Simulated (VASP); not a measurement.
A convergence study with VASP on VN (rock salt): a few settings are varied, all else stays as given below, so the limit is that of these other settings. The cell's lengths are 1 % over those of the tabulated start and one atom is moved, so it is off equilibrium.

```yaml
crystal:
  lattice:
    - [0.00000, 2.09070, 2.09070]
    - [2.09070, 0.00000, 2.09070]
    - [2.09070, 2.09070, 0.00000]
  atoms:
    - { symbol: V, position: [0.00000, 0.00000, 0.00000] }
    - { symbol: N, position: [0.48551, 0.51449, 0.51449] }
```

Level of theory: PBE GGA, VASP's PBE PAW potentials (set 64) (plane waves; VASP 6.6.1). The last row used: ADDGRID = .TRUE., 600 eV cut-off, 17×17×17 Γ-centred mesh, first-order Methfessel-Paxton smearing of 0.10 eV, potentials V_sv N.

| setting | E (eV/atom) | pressure (GPa) | plane waves |
|---|---|---|---|
| ADDGRID = unset, ENCUT = 300, PREC = Low | -9.6337 | -36.35 | 225 |
| ADDGRID = unset, ENCUT = 300, PREC = Normal | -9.6328 | -36.41 | 225 |
| ADDGRID = .TRUE., ENCUT = 300, PREC = Normal | -9.6328 | -36.43 | 225 |
| ADDGRID = .TRUE., ENCUT = 300, PREC = Accurate | -9.6322 | -36.43 | 225 |
| ADDGRID = unset, ENCUT = 400, PREC = Low | -9.6310 | -17.17 | 342 |
| ADDGRID = unset, ENCUT = 400, PREC = Normal | -9.6301 | -17.24 | 342 |
| ADDGRID = .TRUE., ENCUT = 400, PREC = Normal | -9.6301 | -17.26 | 342 |
| ADDGRID = .TRUE., ENCUT = 400, PREC = Accurate | -9.6280 | -17.36 | 342 |
| ADDGRID = unset, ENCUT = 500, PREC = Low | -9.6313 | -12.19 | 483 |
| ADDGRID = unset, ENCUT = 500, PREC = Normal | -9.6303 | -12.29 | 483 |
| ADDGRID = .TRUE., ENCUT = 500, PREC = Normal | -9.6303 | -12.28 | 483 |
| ADDGRID = .TRUE., ENCUT = 500, PREC = Accurate | -9.6301 | -12.31 | 483 |
| ADDGRID = unset, ENCUT = 600, PREC = Low | -9.6318 | -12.25 | 624 |
| ADDGRID = unset, ENCUT = 600, PREC = Normal | -9.6308 | -12.34 | 624 |
| ADDGRID = .TRUE., ENCUT = 600, PREC = Normal | -9.6308 | -12.34 | 624 |
| ADDGRID = .TRUE., ENCUT = 600, PREC = Accurate | -9.6308 | -12.34 | 624 |

VASP warned of too few bands at ADDGRID = unset, ENCUT = 300, PREC = Low; ADDGRID = unset, ENCUT = 300, PREC = Normal; ADDGRID = .TRUE., ENCUT = 300, PREC = Normal; ADDGRID = .TRUE., ENCUT = 300, PREC = Accurate; ADDGRID = unset, ENCUT = 400, PREC = Low; ADDGRID = unset, ENCUT = 400, PREC = Normal; ADDGRID = .TRUE., ENCUT = 400, PREC = Normal; ADDGRID = .TRUE., ENCUT = 400, PREC = Accurate; ADDGRID = unset, ENCUT = 500, PREC = Low; ADDGRID = unset, ENCUT = 500, PREC = Normal; ADDGRID = .TRUE., ENCUT = 500, PREC = Normal; ADDGRID = .TRUE., ENCUT = 500, PREC = Accurate; ADDGRID = unset, ENCUT = 600, PREC = Low; ADDGRID = unset, ENCUT = 600, PREC = Normal; ADDGRID = .TRUE., ENCUT = 600, PREC = Normal; ADDGRID = .TRUE., ENCUT = 600, PREC = Accurate.

Left out are rungs that failed or repeat a setting and relaxations that didn't move; long series are thinned to 24 rows.

The compound is VN in the rock salt structure, which distorts at low temperature. The cell was not relaxed at this level, it is distorted from the ideal structure. The run is not spin-polarised, so no magnetic state was tried. VASP warned that the highest band is occupied, so more bands are needed.
